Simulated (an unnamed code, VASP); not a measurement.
# InSbCl2 (honeycomb InSb sheet capped with Cl on both sides): VASP beside the unnamed code, part 2 of 2

One calculation is typed for both programs; each brings its own data sets. How far apart do they land? Of the first pair: The structure shown is the start of the unnamed-code relaxation below; VASP solves that cell, so the two are compared at the walk's first step.

VASP 6.6.1 and the unnamed code.

So far: The starting structure; the unnamed code: relaxation, PBE; VASP: single point, PBE, start cell, pair 1.

## Step 3: VASP: single point, PBE, start cell, pair 1 (continued)

Level of this step: PBE; plane waves and PAW (In_d, Sb, Cl) (VASP).

Numbers of over 12 decimals in the logs are rounded to 6 here.

Parts of OUTCAR (step 3):

```text
ion  position               nearest neighbor table
   1  0.333  0.667  0.520-   3 2.37   2 2.91   2 2.91   2 2.91
   2  0.667  0.333  0.480-   4 2.37   1 2.91   1 2.91   1 2.91
   3  0.333  0.667  0.648-   1 2.37
   4  0.667  0.333  0.352-   2 2.37

  LATTYP: Found a hexagonal cell.
 ALAT       =     4.8883020000
 C/A-ratio  =     3.7743167259

 Subroutine GETGRP returns: Found  6 space group operations
 (whereof  6 operations were pure point group operations)

The static configuration has the point symmetry C_3v.

 Found      7 irreducible k-points:

   k-points           NKPTS =      7   k-points in BZ     NKDIM =      7   number of bands    NBANDS=     22

   dimension x,y,z NGX =    32 NGY =   32 NGZ =  120
   dimension x,y,z NGXF=    64 NGYF=   64 NGZF=  240

   ENCUT  =  400.0 eV  29.40 Ry    5.42 a.u.   7.97  7.97 30.09*2*pi/ulx,y,z

   NELECT =      32.0000    total number of electrons

 k-points in reciprocal lattice and weights: Automatic mesh
   0.00000000  0.00000000  0.00000000       0.028
   0.16666667  0.00000000  0.00000000       0.167
   0.33333333  0.00000000  0.00000000       0.167
   0.50000000  0.00000000  0.00000000       0.083
   0.16666667  0.16666667  0.00000000       0.167
   0.33333333  0.16666667  0.00000000       0.333
   0.33333333  0.33333333  0.00000000       0.056

 average (electrostatic) potential at core
       1-104.4189       2 -96.2518       3 -97.8141       4 -98.8137

 E-fermi :  -3.5235

 k-point     1 :       0.0000    0.0000    0.0000
  band No.  band energies     occupation
    ...
     12      -6.1312      2.00000
     13      -5.0490      2.00000
     14      -5.0490      2.00000
     15      -3.6305      1.78930
     16      -3.6305      1.78929
     17      -3.4613      0.44768
     18      -1.6472      0.00000
     19       0.2649      0.00000
     20       0.2649      0.00000
     21       1.7834      0.00000
    ...

 k-point     2 :       0.1667    0.0000    0.0000
  band No.  band energies     occupation
    ...
     12      -6.1803      2.00000
     13      -5.1949      2.00000
     14      -5.0950      2.00000
     15      -4.6642      2.00000
     16      -3.8298      1.99564
     17      -2.1512      0.00000
     18      -1.5040      0.00000
     19       0.2556      0.00000
     20       0.8824      0.00000
     21       2.1475      0.00000
    ...

 k-point     3 :       0.3333    0.0000    0.0000
  band No.  band energies     occupation
    ...
     12      -6.2843      2.00000
     13      -5.3996      2.00000
     14      -5.1893      2.00000
     15      -5.0512      2.00000
     16      -4.1107      1.99998
     17      -1.8307      0.00000
     18      -1.1721      0.00000
     19       1.1206      0.00000
     20       1.9455      0.00000
     21       2.1768      0.00000
    ...

  Total       -0.1467788     -0.1467789     -0.1371840     -0.0000000     -0.0000000     -0.0000000
  in kB       -0.6159294     -0.6159295     -0.5756667     -0.0000000     -0.0000000     -0.0000000
  external PRESSURE =      -0.6025085 kB  Pullay stress =       0.0000000 kB

  energy-cutoff  :      400.00
  volume of cell :      381.81
      direct lattice vectors                 reciprocal lattice vectors
     4.888302000  0.000000000  0.000000000     0.204570012  0.118108544  0.000000000
    -2.444151000  4.233394000  0.000000000     0.000000000  0.236217087  0.000000000
     0.000000000  0.000000000 18.450000000     0.000000000  0.000000000  0.054200542

 POSITION                                       TOTAL-FORCE (eV/Angst)
 -----------------------------------------------------------------------------------
      0.00000      2.82226      9.58929        -0.000000     -0.000000      0.020188
      2.44415      1.41113      8.86106         0.000000     -0.000000     -0.018657
      0.00000      2.82226     11.95873         0.000000      0.000000     -0.018235
      2.44415      1.41113      6.49092        -0.000000     -0.000000      0.016704
 -----------------------------------------------------------------------------------
    total drift:                               -0.000000      0.001463      0.000229

  FREE ENERGIE OF THE ION-ELECTRON SYSTEM (eV)
  ---------------------------------------------------
  free  energy   TOTEN  =       -12.5619883133 eV

  energy  without entropy=      -12.5583797545  energy(sigma->0) =      -12.56018403

 total charge
# of ion       s       p       d       tot
------------------------------------------
    1        0.857   0.635   9.887  11.379
    2        1.166   1.185   0.037   2.387
    3        1.605   3.483   0.000   5.088
    4        1.609   3.471   0.000   5.080
--------------------------------------------------
tot          5.237   8.773   9.924  23.934

[... 3 further parts left out ...]
```

## Step 4: Comparison

Known differences besides the potentials themselves: the data sets hold 42 valence electrons in the unnamed code (on its default PAW (the set named soft_2) files) and 32 in VASP; the cutoff is 420 eV in the unnamed code and 400 eV in VASP. Total energies have different zeros and are not compared.

The largest component of a force difference here is 12 meV/Å. Where the cell holds vacuum, a pressure given here is an average over it and none of the material.

## Step 5: unnamed code: relaxation, PBE

This run makes the geometry at which the two programs are then compared.

The structure compared here is the end of the unnamed-code relaxation.

This is the run of step 2 again, met here at its other cell.

## Step 6: VASP: single point, PBE, cell relaxed in part, pair 2

The same cell, functional, mesh and smearing now go to VASP, with its own data sets.

The input, INCAR:

```
SYSTEM = InSbCl2
PREC = Accurate
ENCUT = 500
EDIFF = 1E-06
NELM = 120
ISMEAR = -1
SIGMA = 0.05
LREAL = .FALSE.
ALGO = Normal
GGA = PE
NBANDS = 22
LORBIT = 11
LWAVE = .FALSE.
LCHARG = .FALSE.
ISIF = 2
LASPH = .TRUE.
GGA_COMPAT = .FALSE.
EFERMI = MIDGAP
```

The input, POSCAR:

```
InSbCl2
1.0
    4.8748790088      0.0000000000      0.0000000000
   -2.4374395044      4.2217690620      0.0000000000
    0.0000000000      0.0000000000     18.4500000000
In Sb Cl
1 1 2
Direct
    0.3333333333      0.6666666667      0.5199856672
    0.6666666667      0.3333333333      0.4800333403
    0.3333333333      0.6666666667      0.6483306658
    0.6666666667      0.3333333333      0.3516503266
```

The input, KPOINTS:

```
Automatic mesh
0
Gamma
6 6 1
0 0 0
```

The projector-augmented-wave data sets are In_d, Sb and Cl (PBE family, release 64).

Launch:

```sh
mpirun -np 1 vasp_std
```

The program printed:

```text
[... set-up lines as in an earlier step ...]
 entering main loop
       N       E                     dE             d eps       ncg     rms          rms(c)
DAV:   1     0.260525217376E+03    0.26053E+03   -0.11339E+04   324   0.107E+03
DAV:   2     0.263007507671E+02   -0.23422E+03   -0.22631E+03   436   0.245E+02
DAV:   3    -0.117254779321E+02   -0.38026E+02   -0.37534E+02   384   0.108E+02
DAV:   4    -0.132760990040E+02   -0.15506E+01   -0.15450E+01   382   0.314E+01
[...]
DAV:  20    -0.125623216642E+02   -0.24173E-05   -0.25034E-07   274   0.251E-03    0.121E-03
DAV:  21    -0.125623234961E+02   -0.18319E-05   -0.37297E-07   264   0.255E-03    0.536E-04
DAV:  22    -0.125623238127E+02   -0.31656E-06   -0.73776E-08   274   0.240E-03
   1 F= -.12562324E+02 E0= -.12560774E+02  d E =-.309915E-02
```

Parts of OUTCAR (step 6):

```text
  Total       -0.0579991     -0.0579991     -0.0879764      0.0000000      0.0000000      0.0000000
  in kB       -0.2447245     -0.2447245     -0.3712122      0.0000000      0.0000000      0.0000000
  external PRESSURE =      -0.2868871 kB  Pullay stress =       0.0000000 kB

 POSITION                                       TOTAL-FORCE (eV/Angst)
 -----------------------------------------------------------------------------------
     -0.00000      2.81451      9.59374        -0.000000      0.000000      0.009986
      2.43744      1.40726      8.85662         0.000000      0.000000     -0.002779
     -0.00000      2.81451     11.96170         0.000000     -0.000000     -0.012069
      2.43744      1.40726      6.48795        -0.000000      0.000000      0.004863
 -----------------------------------------------------------------------------------
    total drift:                               -0.000000     -0.000000      0.000682

  FREE ENERGIE OF THE ION-ELECTRON SYSTEM (eV)
  ---------------------------------------------------
  free  energy   TOTEN  =       -12.5623238127 eV

  energy  without entropy=      -12.5592246588  energy(sigma->0) =      -12.56077424

[... 1 part as in an earlier step ...]

[... 2 further parts left out ...]
[key lines of the parts left out:]
E-fermi :  -3.4868
```

## Step 7: Side by side

What differs besides the data sets and the points named for the pairs above, as far as they apply: the data sets hold 42 valence electrons in the unnamed code (on its default PAW (the set named soft_2) files) and 32 in VASP; the cutoff is 420 eV in the unnamed code and 500 eV in VASP; the unnamed code's pressure holds a Pulay correction, VASP's none. Total energies have different zeros and are not compared.

Both answers:

| quantity | unnamed code | VASP | difference |
| --- | --- | --- | --- |
| pressure (GPa) | 0.00 | -0.03 | +0.03 |
| gap on the k mesh (eV) | 0.192 | 0.196 | -0.004 |

The largest component of a force difference here is 13 meV/Å. A gap on the mesh is an upper bound, since the band edges may lie between its points. Where the cell holds vacuum, a pressure given here is an average over it and none of the material.

## Step 8: What came out

```yaml
r_m_s_force_difference_single_point_pbe_start_cell_pair_1: 4.5 meV/Å
difference_in_gap_on_the_k_mesh_single_point_pbe_cell_relaxed_in_part_pair_2: -0.0038 eV
```

**Reading.** The r.m.s. force difference is 4.5 meV/Å (single point, PBE, start cell, pair 1), within the 12 meV/Å picked in this series as the mark of a large difference. The data sets hold unlike numbers of valence electrons (42 in the unnamed code and 32 in VASP), so part of the differences may come from the potentials. How closely two codes agree says nothing of how well the functional describes the real material.

[Lines on the potential files, build, host, timing and source positions are cut from VASP's logs without a mark.]

[Logs are printed without paths, hosts, clocks, repeated set-up lines and the standing remarks that a program may print on its own settings, such as how far it seeks lower states.]

[Hosts, paths, dates, database ids (printed as entryN), source tags and the programs' standing remarks are cut or masked in the printed files.]

[VASP runs that did not converge can be left out without a line of their own.]
